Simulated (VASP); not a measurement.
A convergence study with VASP on SrF₂ (fluorite): a few settings are varied, all else stays as given below, so the limit is that of these other settings.

```
CELL_PARAMETERS angstrom
      0.00000     2.90000     2.90000
      2.90000     0.00000     2.90000
      2.90000     2.90000     0.00000
ATOMIC_POSITIONS crystal
  Sr 0.00000 0.00000 0.00000
  F  0.25000 0.25000 0.25000
  F  0.75000 0.75000 0.75000
```

The numbers are results of PBE GGA, VASP's PBE PAW potentials (set 64) (plane waves; VASP), not measurements. The last row used: 700 eV cut-off, 13×13×13 Γ-centred mesh, second-order Methfessel-Paxton smearing of 0.40 eV, potentials Sr_sv F.

Gaps are read on the run's mesh, which can miss a band edge.

```
setting                                   E (eV/atom)  pressure (GPa)  gap on the mesh (eV)  irreducible k-points
----------------------------------------  -----------  --------------  --------------------  --------------------
ISMEAR = -1, SIGMA = 0.01, 3×3×3 mesh         -5.6887            2.20                 7.029                     4
ISMEAR = -1, SIGMA = 0.2, 3×3×3 mesh          -5.6887            2.20                 7.029                     4
ISMEAR = 0, SIGMA = 0.01, 3×3×3 mesh          -5.6887            2.20                 7.029                     4
ISMEAR = 0, SIGMA = 0.2, 3×3×3 mesh           -5.6887            2.20                 7.029                     4
ISMEAR = 1, SIGMA = 0.01, 3×3×3 mesh          -5.6887            2.20                 7.029                     4
ISMEAR = 1, SIGMA = 0.2, 3×3×3 mesh           -5.6867            2.21                 7.031                     4
ISMEAR = 2, SIGMA = 0.01, 3×3×3 mesh          -5.6887            2.20                 7.029                     4
ISMEAR = 2, SIGMA = 0.2, 3×3×3 mesh           -5.6868            2.22                 7.030                     4
ISMEAR = -1, SIGMA = 0.05, 7×7×7 mesh         -5.6891            2.20                 6.947                    20
ISMEAR = -1, SIGMA = 0.2, 7×7×7 mesh          -5.6891            2.20                 6.947                    20
ISMEAR = 0, SIGMA = 0.05, 7×7×7 mesh          -5.6891            2.20                 6.947                    20
ISMEAR = 0, SIGMA = 0.2, 7×7×7 mesh           -5.6891            2.20                 6.947                    20
ISMEAR = 1, SIGMA = 0.05, 7×7×7 mesh          -5.6891            2.20                 6.947                    20
ISMEAR = 1, SIGMA = 0.2, 7×7×7 mesh           -5.6876            2.17                 6.950                    20
ISMEAR = 2, SIGMA = 0.05, 7×7×7 mesh          -5.6890            2.20                 6.947                    20
ISMEAR = 2, SIGMA = 0.2, 7×7×7 mesh           -5.6880            2.19                 6.950                    20
ISMEAR = -1, SIGMA = 0.05, 13×13×13 mesh      -5.6891            2.20                 6.930                    84
ISMEAR = -1, SIGMA = 0.4, 13×13×13 mesh       -5.6890            2.20                 6.930                    84
ISMEAR = 0, SIGMA = 0.05, 13×13×13 mesh       -5.6891            2.20                 6.930                    84
ISMEAR = 0, SIGMA = 0.4, 13×13×13 mesh        -5.6891            2.20                 6.930                    84
ISMEAR = 1, SIGMA = 0.05, 13×13×13 mesh       -5.6891            2.20                 6.930                    84
ISMEAR = 1, SIGMA = 0.4, 13×13×13 mesh     (withheld)      (withheld)            (withheld)                    84
ISMEAR = 2, SIGMA = 0.05, 13×13×13 mesh       -5.6891            2.20                 6.930                    84
ISMEAR = 2, SIGMA = 0.4, 13×13×13 mesh     (withheld)      (withheld)            (withheld)                    84
```

Task: Fill in the missing entries.

Result: 
- ISMEAR = 1, SIGMA = 0.4, 13×13×13 mesh, E (eV/atom): -5.6828
- ISMEAR = 1, SIGMA = 0.4, 13×13×13 mesh, pressure (GPa): 2.11
- ISMEAR = 1, SIGMA = 0.4, 13×13×13 mesh, gap on the mesh (eV): 6.936
- ISMEAR = 2, SIGMA = 0.4, 13×13×13 mesh, E (eV/atom): -5.6837
- ISMEAR = 2, SIGMA = 0.4, 13×13×13 mesh, pressure (GPa): 2.13
- ISMEAR = 2, SIGMA = 0.4, 13×13×13 mesh, gap on the mesh (eV): 6.935

Left out are rungs that failed or repeat a setting and relaxations that didn't move; long series are thinned to 24 rows.

The compound is SrF2 in the fluorite structure. The cell was not relaxed at this level. The shifts with wide Methfessel-Paxton smearing (ISMEAR = 1 or 2) are numerical artefacts, not properties of SrF₂: this smearing is meant for metals, and in an insulator it can leave false partial occupations. Gaussian smearing (ISMEAR = 0) shows no such shift here.
